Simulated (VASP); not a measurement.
Method: PBE GGA with D3 dispersion (Becke-Johnson damping), VASP's PBE PAW potentials (set 64) (plane waves; VASP).

VASP ran on this input.

**INCAR**
```
SYSTEM = TiSe2
PREC = Accurate
ENCUT = 480
EDIFF = 1E-6
NELM = 100
ALGO = Normal
LREAL = .FALSE.
LASPH = .TRUE.
ISMEAR = 1
SIGMA = 0.1
GGA = PE
IVDW = 12
LMAXMIX = 4
LWAVE = .FALSE.
LCHARG = .FALSE.
IBRION = 2
ISIF = 3
NSW = 60
EDIFFG = -0.02
```

### KPOINTS
```
Automatic mesh
0
Gamma
9 9 5
0 0 0
```

File POSCAR:
```
TiSe2
1
    3.4775563926    -0.0000000000     0.0000000000
   -1.7387781963     3.0116522459    -0.0000000000
    0.0000000000     0.0000000000     5.8837104638
Ti Se
1 2
Direct
  0.0000000000   0.0000000000   0.0000000000
  0.3333330000   0.6666670000   0.2644407051
  0.6666670000   0.3333330000   0.7355592949
```

POTCAR, in this order: Ti_sv Se (PBE.64 set). Program: vasp_std.

The resulting files:

File OSZICAR:
```
       N       E                     dE             d eps       ncg     rms          rms(c)
DAV:   1     0.190894819106E+03    0.19089E+03   -0.11228E+04  1608   0.140E+03
DAV:   2    -0.223215199657E+01   -0.19313E+03   -0.19103E+03  1744   0.360E+02
DAV:   3    -0.204741255747E+02   -0.18242E+02   -0.17761E+02  2512   0.100E+02
DAV:   4    -0.209582835376E+02   -0.48416E+00   -0.48397E+00  2000   0.165E+01
DAV:   5    -0.209772724823E+02   -0.18989E-01   -0.18988E-01  2528   0.271E+00    0.127E+01
DAV:   6    -0.197767849869E+02    0.12005E+01   -0.45907E+01  2184   0.485E+01    0.111E+01
DAV:   7    -0.183918078205E+02    0.13850E+01   -0.28592E+01  2256   0.349E+01    0.490E+00
DAV:   8    -0.181743264078E+02    0.21748E+00   -0.37173E+00  2032   0.145E+01    0.202E+00
DAV:   9    -0.181271369378E+02    0.47189E-01   -0.43748E-01  2032   0.494E+00    0.404E-01
DAV:  10    -0.181285615339E+02   -0.14246E-02   -0.18525E-02  1840   0.116E+00    0.219E-01
DAV:  11    -0.181286529811E+02   -0.91447E-04   -0.14723E-02  2328   0.796E-01    0.159E-01
DAV:  12    -0.181282258561E+02    0.42713E-03   -0.24168E-03  2128   0.332E-01    0.412E-02
DAV:  13    -0.181282268387E+02   -0.98262E-06   -0.62378E-05  1808   0.605E-02    0.205E-02
DAV:  14    -0.181282202283E+02    0.66104E-05   -0.43880E-05  2376   0.436E-02    0.388E-03
DAV:  15    -0.181282204134E+02   -0.18506E-06   -0.16569E-06  1408   0.992E-03
   1 F= -.19478331E+02 E0= -.19478246E+02  d E =-.194783E+02
       N       E                     dE             d eps       ncg     rms          rms(c)
DAV:   1    -0.181319494829E+02   -0.37293E-02   -0.56905E-02  1736   0.305E+00    0.250E-01
DAV:   2    -0.181311323835E+02    0.81710E-03   -0.35255E-03  1664   0.634E-01    0.122E-01
DAV:   3    -0.181308698354E+02    0.26255E-03   -0.16214E-03  2216   0.244E-01    0.482E-02
DAV:   4    -0.181308384718E+02    0.31364E-04   -0.58040E-04  2352   0.169E-01    0.367E-02
DAV:   5    -0.181308354179E+02    0.30539E-05   -0.33189E-05  1832   0.573E-02    0.194E-02
DAV:   6    -0.181308368574E+02   -0.14395E-05   -0.14261E-05  2584   0.272E-02    0.684E-03
DAV:   7    -0.181308367690E+02    0.88428E-07   -0.93835E-07   992   0.882E-03
   2 F= -.19478724E+02 E0= -.19478637E+02  d E =-.392918E-03
       N       E                     dE             d eps       ncg     rms          rms(c)
DAV:   1    -0.181326231718E+02   -0.17863E-02   -0.20783E-02  1736   0.184E+00    0.151E-01
DAV:   2    -0.181323251733E+02    0.29800E-03   -0.12915E-03  1664   0.383E-01    0.734E-02
DAV:   3    -0.181322295567E+02    0.95617E-04   -0.58930E-04  2208   0.145E-01    0.290E-02
DAV:   4    -0.181322178972E+02    0.11659E-04   -0.21063E-04  2352   0.102E-01    0.222E-02
DAV:   5    -0.181322165601E+02    0.13371E-05   -0.12130E-05  1824   0.346E-02    0.117E-02
DAV:   6    -0.181322168457E+02   -0.28561E-06   -0.49643E-06  1952   0.164E-02
   3 F= -.19478766E+02 E0= -.19478670E+02  d E =-.434485E-03
```

OUTCAR:
```
------------------------ aborting loop because EDIFF is reached ----------------------------------------
 Edisp (eV)   -1.34655
  FORCE on cell =-STRESS in cart. coord.  units (eV):
  Direction    XX          YY          ZZ          XY          YZ          ZX
  --------------------------------------------------------------------------------------
  Total      -0.04115    -0.04115    -0.05503    -0.00000     0.00000     0.00000
  in kB      -1.06697    -1.06697    -1.42680    -0.00000     0.00000     0.00000
  external pressure =       -1.19 kB  Pullay stress =        0.00 kB
  volume of cell :       61.79
      direct lattice vectors                 reciprocal lattice vectors
     3.487402700 -0.000000000  0.000000000     0.286746351  0.165553079  0.000000000
    -1.743701350  3.020179399  0.000000000     0.000000000  0.331106159  0.000000000
    -0.000000000  0.000000000  5.866442662     0.000000000  0.000000000  0.170461054
  FREE ENERGIE OF THE ION-ELECTRON SYSTEM (eV)
  ---------------------------------------------------
  free  energy   TOTEN  =       -19.4787655794 eV

  energy  without entropy=      -19.4784778769  energy(sigma->0) =      -19.47866968

 reached required accuracy - stopping structural energy minimisation
```
(Selected blocks of OUTCAR.)

File CONTCAR:
```
TiSe2
   1.00000000000000
     3.4874027000667649   -0.0000000000000000    0.0000000000000000
    -1.7437013500333824    3.0201793988672323    0.0000000000000000
    -0.0000000000000000    0.0000000000000000    5.8664426618601100
  Ti              Se
     1     2
Direct
     0.0000000000000000    0.0000000000000000    0.0000000000000000
     0.3333330000000032    0.6666669999999968    0.2643900887737004
     0.6666669999999968    0.3333330000000032    0.7356099112262996
```

The compound is TiSe2 in the 1T layered structure. This run relaxes it. Symmetry was kept, so distortions that lower it aren't found. The start is the result of an earlier pass.
